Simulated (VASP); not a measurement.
# Native point defects of WS2 (Tungstenite), part 6 of 17

Which native defect is cheapest in WS2 (Tungstenite), and how does that change with the growth condition? The start is a cell from a database of measured crystal structures.

VASP 6.6.1, plane waves and PAW; the level of theory is named at each step.

So far. Step 6 (Relaxing the atoms): The run ended after 5 ionic steps, 0.079 eV below its first step, once the forces on the free atoms met EDIFFG = -0.03. Step 6 (Relaxing the atoms): Energy at zero smearing: -36.26226 eV.

The database entry behind the starting cell differs from later determinations by our own check (an axis about 1.4 % long against later determinations), so it need not match the best structure at ambient conditions.

## (7) Reference W

This step: LDA; plane waves and PAW (W) (VASP 6.6.1).

System of this step: W. The structure is cubic, space group Im-3m (No. 229). The conventional cell has a = 3.160 Å, b = 3.160 Å, c = 3.160 Å, α = 90.00°, β = 90.00°, γ = 90.00°. Nearest to W lie 8 W at 2.74 Å.

The reference for W is its crystal, relaxed at the cutoff of the large cell.

Contents of INCAR:

```
SYSTEM = W
PREC = Normal
ENCUT = 300
EDIFF = 1E-05
NELM = 120
ISMEAR = 1
SIGMA = 0.1
LREAL = Auto
ALGO = Fast
GGA = CA
NBANDS = 9
LASPH = .TRUE.
LORBIT = 11
LWAVE = .FALSE.
LCHARG = .FALSE.
KPAR = 8
IBRION = 2
NSW = 25
ISIF = 3
EDIFFG = -0.02
POTIM = 0.4
```

Contents of POSCAR:

```
W
1.0
   -1.5800000000      1.5800000000      1.5800000000
    1.5800000000     -1.5800000000      1.5800000000
    1.5800000000      1.5800000000     -1.5800000000
W
1
Direct
    0.0000000000      0.0000000000      0.0000000000
```

Contents of KPOINTS:

```
Automatic mesh
0
Gamma
12 12 12
0 0 0
```

The projector-augmented-wave data sets are W (LDA family, release 64).

Launch:

```console
mpirun -np 8 vasp_std
```

The program printed:

```text
[banner, memory and clock lines left out]
running    8 mpi-ranks, on    1 nodes
 distrk:  each k-point on    1 cores,    8 groups
 distr:  one band on    1 cores,    1 groups

 POSCAR found type information on POSCAR W
 POSCAR found :  1 types and       1 ions
 [... a notice as in an earlier step ...]

 [... a notice as in an earlier step ...]

 LDA part: xc-table for (Slater(with rela. corr.)+CA(PZ))
 , standard interpolation
 POSCAR, INCAR and KPOINTS ok, starting setup
 FFT: planning ... GRIDC
 FFT: planning ... GRID_SOFT
 FFT: planning ... GRID
 WAVECAR not read
 entering main loop
       N       E                     dE             d eps       ncg     rms          rms(c)
DAV:   1    -0.480088669702E+01   -0.48009E+01   -0.20685E+03  1419   0.341E+02
DAV:   2    -0.147761726254E+02   -0.99753E+01   -0.94054E+01  1504   0.824E+01
DAV:   3    -0.149227593839E+02   -0.14659E+00   -0.14478E+00  1511   0.802E+00
DAV:   4    -0.149229508089E+02   -0.19143E-03   -0.19141E-03  1477   0.287E-01
DAV:   5    -0.149229510984E+02   -0.28953E-06   -0.28873E-06  1444   0.100E-02    0.220E+01
RMM:   6    -0.143880962310E+02    0.53485E+00   -0.21709E-01  1296   0.305E+00    0.104E+01
RMM:   7    -0.141893810454E+02    0.19872E+00   -0.28705E-01  1296   0.340E+00    0.390E-01
RMM:   8    -0.141890146689E+02    0.36638E-03   -0.13998E-02  1296   0.121E+00    0.607E-01
RMM:   9    -0.141887132944E+02    0.30137E-03   -0.17517E-03  1296   0.275E-01    0.463E-01
RMM:  10    -0.141882217114E+02    0.49158E-03   -0.17165E-03  1296   0.278E-01    0.937E-02
RMM:  11    -0.141881918473E+02    0.29864E-04   -0.78406E-05  1288   0.913E-02    0.926E-02
RMM:  12    -0.141881957770E+02   -0.39297E-05   -0.82000E-06   942   0.173E-02
   1 F= -.14188196E+02 E0= -.14188029E+02  d E =-.141882E+02
 curvature:   0.00 expect dE= 0.000E+00 dE for cont linesearch  0.000E+00
 trial: gam= 0.00000 g(F)=  0.396E-64 g(S)=  0.127E+00 ort = 0.000E+00 (trialstep = 0.100E+01)
 search vector abs. value=  0.127E+00
 bond charge predicted
       N       E                     dE             d eps       ncg     rms          rms(c)
DAV:   1    -0.141493804007E+02    0.38811E-01   -0.53291E+00  1297   0.170E+01    0.641E+00
RMM:   2    -0.140852184569E+02    0.64162E-01   -0.25642E-02  1296   0.128E+00    0.262E+00
RMM:   3    -0.140662015407E+02    0.19017E-01   -0.18204E-02  1296   0.878E-01    0.673E-02
RMM:   4    -0.140663861026E+02   -0.18456E-03   -0.15967E-03  1296   0.308E-01    0.573E-02
RMM:   5    -0.140664235178E+02   -0.37415E-04   -0.85800E-05  1261   0.740E-02    0.307E-02
RMM:   6    -0.140665313795E+02   -0.10786E-03   -0.18665E-04  1294   0.752E-02    0.749E-02
RMM:   7    -0.140665147698E+02    0.16610E-04   -0.39373E-05  1286   0.503E-02    0.347E-02
RMM:   8    -0.140665164523E+02   -0.16825E-05   -0.62952E-06   858   0.178E-02
   2 F= -.14066516E+02 E0= -.14066623E+02  d E =0.121679E+00
 trial-energy change:    0.121679  1 .order    0.131989   -0.126634    0.390612
 step:   0.2683(harm=  0.2448)  dis= 0.00000  next Energy=   -14.205383 (dE=-0.172E-01)
 bond charge predicted
       N       E                     dE             d eps       ncg     rms          rms(c)
DAV:   1    -0.142520109876E+02   -0.18550E+00   -0.26912E+00  1306   0.115E+01    0.473E+00
RMM:   2    -0.142159263601E+02    0.36085E-01   -0.18752E-02  1296   0.116E+00    0.187E+00
RMM:   3    -0.142056032124E+02    0.10323E-01   -0.11107E-02  1296   0.667E-01    0.685E-02
RMM:   4    -0.142057565924E+02   -0.15338E-03   -0.66502E-04  1293   0.227E-01    0.129E-01
RMM:   5    -0.142058538635E+02   -0.97271E-04   -0.10543E-04  1272   0.661E-02    0.320E-02
RMM:   6    -0.142059125416E+02   -0.58678E-04   -0.92135E-05  1279   0.508E-02    0.156E-02
RMM:   7    -0.142059121233E+02    0.41826E-06   -0.13185E-05  1007   0.285E-02
   3 F= -.14205912E+02 E0= -.14205897E+02  d E =-.177163E-01
 curvature:  -0.12 expect dE=-0.178E-05 dE for cont linesearch -0.178E-05
 trial: gam=-0.01062 g(F)=  0.586E-65 g(S)=  0.146E-04 ort = 0.136E-02 (trialstep = 0.854E+00)
 search vector abs. value=  0.178E-08
 reached required accuracy - stopping structural energy minimisation
```

Elapsed: 2.2 s, on 8 MPI ranks of Intel Xeon 6975P-C (Granite Rapids), shared host; peak memory 0.79 GiB; 12 s of CPU time.

Parts of OUTCAR (step 7):

```text
   k-points           NKPTS =     72   k-points in BZ     NKDIM =     72   number of bands    NBANDS=      9

   ENCUT  =  300.0 eV  22.05 Ry    4.70 a.u.   3.86  3.86  3.86*2*pi/ulx,y,z

   NELECT =       6.0000    total number of electrons

 E-fermi :   8.2376

 k-point     1 :       0.0000    0.0000    0.0000
  band No.  band energies     occupation
      1      -1.5106      2.00000
      2       6.9107      2.00000
      3       6.9107      2.00000
      4       6.9107      2.00000
      5      10.5017      0.00000
      6      10.5017      0.00000
      7      23.6271      0.00000
      8      23.6271      0.00000
      9      23.6271      0.00000

  Total       -0.0112228     -0.0112228     -0.0112228     -0.0000000      0.0000000      0.0000000
  in kB       -1.1775135     -1.1775135     -1.1775135     -0.0000000      0.0000000      0.0000000
  external PRESSURE =      -1.1775135 kB  Pullay stress =       0.0000000 kB

 POSITION                                       TOTAL-FORCE (eV/Angst)
 -----------------------------------------------------------------------------------
      0.00000      0.00000     -0.00000         0.000000      0.000000      0.000000
 -----------------------------------------------------------------------------------
    total drift:                               -0.000000      0.000000      0.000000

  FREE ENERGIE OF THE ION-ELECTRON SYSTEM (eV)
  ---------------------------------------------------
  free  energy   TOTEN  =       -14.2059121233 eV

  energy  without entropy=      -14.2058661727  energy(sigma->0) =      -14.20589681

[... 1 part as in an earlier step ...]

[... 15 further parts left out ...]
```

CONTCAR:

```
W
   1.00000000000000
    -1.5628898406610126    1.5628898406610126    1.5628898406610126
     1.5628898406610126   -1.5628898406610126    1.5628898406610126
     1.5628898406610126    1.5628898406610126   -1.5628898406610126
  W
     1
Direct
     0.0000000000000000    0.0000000000000000    0.0000000000000000
```

The run keeps the 48 symmetry operations of its start, so it cannot find a distortion of lower symmetry.

Relaxation path:

```tsv
step	energy less that of the first step (eV)	largest force (eV/Å)	pressure (GPa)	volume (Å³)
1	0.0000	0.0000	-10.62	15.78
2	0.1217	0.0000	37.07	13.94
3	-0.0177	0.0000	-0.12	15.27
```

```tsv
conventional cell, symmetrised	before	after	change
a (Å)	3.160	3.126	-1.1 %
b (Å)	3.160	3.126	-1.1 %
c (Å)	3.160	3.126	-1.1 %
volume (Å³/atom)	15.78	15.27	-3.2 %
```

Final coordinates:

```cif
data_structure
_symmetry_space_group_name_H-M 'P 1'
_symmetry_Int_Tables_number 1
_cell_length_a 2.7070
_cell_length_b 2.7070
_cell_length_c 2.7070
_cell_angle_alpha 109.471
_cell_angle_beta 109.471
_cell_angle_gamma 109.471
_cell_volume 15.27
loop_
_atom_site_label
_atom_site_type_symbol
_atom_site_fract_x
_atom_site_fract_y
_atom_site_fract_z
_atom_site_occupancy
W1 W 0.00000 0.00000 0.00000 1
```

This step gave:

| Property | Result |
| --- | --- |
| electronic cycles | 27 |
| electrons | 6 |
| free energy (TOTEN) | -14.21 eV |
| Fermi energy | 8.238 eV |
| labelled metallic, from the levels on this mesh | yes |

The run ended after 3 ionic steps, 0.018 eV below its first step, once forces and stress met EDIFFG = -0.02.

Energy at zero smearing: -14.20590 eV.

(Part 6 of 17 ends here.)

[Lines on the potential files, build, host, timing and source positions are cut from VASP's logs without a mark.]

[Logs are printed without paths, hosts, clocks, repeated set-up lines and the standing remarks that a program may print on its own settings, such as how far it seeks lower states.]

[Hosts, paths, dates, database ids (printed as entryN), source tags and the programs' standing remarks are cut or masked in the printed files.]

[In band tables of VASP the shares of atoms and orbitals are scaled to a sum of 1 inside the atoms' spheres.]

[Runs that stopped without an error message from VASP are left out.]
